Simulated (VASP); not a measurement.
A run of VASP 6.6.1 is set up as follows.

File INCAR:

```
SYSTEM = Sr2BSe2O6
  ALGO = Fast
  EDIFF = 1E-7
  ENCUT = 520
  GGA = PE
  ISIF = 2
  ISMEAR = -1
  LASPH = .True.
  LCHARG = .False.
  LREAL = .False.
  LWAVE = .False.
  NBANDS = 46
  NELM = 80
  PREC = Accurate
  SIGMA = 0.05
```

KPOINTS

```
k-points
0
Gamma
  3 3 4
  0 0 0
```

Contents of POSCAR:

```
Sr2BSe2O6
1.0
    6.6008680000      0.0069510000      0.0083960000
    0.0057920000      5.4674750000      0.0499590000
   -1.3344330000      0.0373770000      4.2864150000
Sr Se O B
2 2 6 1
Direct
    0.6895079638      0.2529862385      0.3629851406
    0.2950012334      0.7733667417      0.6173614875
    0.1316459741      0.2798031894      0.0326935243
    0.9017318897      0.7233548548      0.8733573333
    0.0900540043      0.2219803958      0.6506346184
    0.8235358504      0.7494709657      0.4588071321
    0.3431529894      0.5194035360      0.1469860026
    0.6263420463      0.8916844838      1.0629711699
    0.7319794439      0.4966516773      0.9267833561
    0.3112804526     -0.0071454202      0.1477030263
    0.4768071353      0.8243097451      0.1344888530
```

Potentials or basis: VASP PAW PBE potentials, release 64 (Sr_sv, Se, O, B).

Launch:

```sh
$ cat potpaw_PBE.64/Sr_sv/POTCAR potpaw_PBE.64/Se/POTCAR potpaw_PBE.64/O/POTCAR potpaw_PBE.64/B/POTCAR > POTCAR
$ mpirun -np 1 vasp_std > vasp.out
```

(1) Predict the band gap on the k mesh.

(2) Predict the largest force.

(3) Estimate the pressure.

Results:

(1) none (metal or under the smearing width).

(2) 7.954 eV/Å.

(3) 18.0 GPa.

Caveat: the k mesh is coarse (spacing up to 0.38 Å⁻¹), so the values aren't converged; so large a pressure means that the cell lies far from this level's equilibrium, or that cutoff or potentials fall short; an odd number of electrons without spin polarisation forces a metal; a magnetic or distorted state may lie lower.

Run time: the PBE single point behind this (11 atoms in its input) needed 7.7 min of wall time on one MPI rank of Intel Xeon Platinum 8375C (Ice Lake). The host was shared, so the time is rough.
